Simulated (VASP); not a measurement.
The cell holds one HfN (rock salt) (100) slab, with vacuum along c, ions free to move until forces fall under 0.03 eV/Å, no reconstruction beyond this cell, dipole correction on.

Given:

```xyz
8
Lattice="3.2063 0.0000 0.0000 0.0000 3.2063 0.0000 0.0000 0.0000 24.1165" Properties=species:S:1:pos:R:3 pbc="T T T"
Hf     0.0000     1.6031     8.7595
Hf     1.6031     0.0000    10.9512
Hf     0.0000     1.6031    13.1653
Hf     1.6031     0.0000    15.3570
N      0.0000     1.6031    10.8911
N      1.6031     0.0000     8.6056
N      0.0000     1.6031    15.5109
N      1.6031     0.0000    13.2254
```

Method: PBE GGA, VASP's PBE PAW potentials (set 64) (plane waves; VASP 6.6.1). Settings: 450 eV cut-off, 9×9×1 Γ-centred mesh, first-order Methfessel-Paxton smearing of 0.10 eV, potentials Hf_pv N.

Slab and bulk use different k-meshes, so the surface energy is good to a few per cent at best. Unless said otherwise, spin-orbit coupling is left out, though it shifts the bands of the heavy elements here.

Problem. Predict its surface energy, work function, band gap (on the k-mesh).

Solution. 
```yaml
surface_energy: 1.54 J/m^2
work_function: 2.25 eV
band gap (on the k-mesh): none (metal, semimetal or under 0.01 eV)
```

The cell is a thin slab with vacuum, built from HfN (rock salt): (100) face.
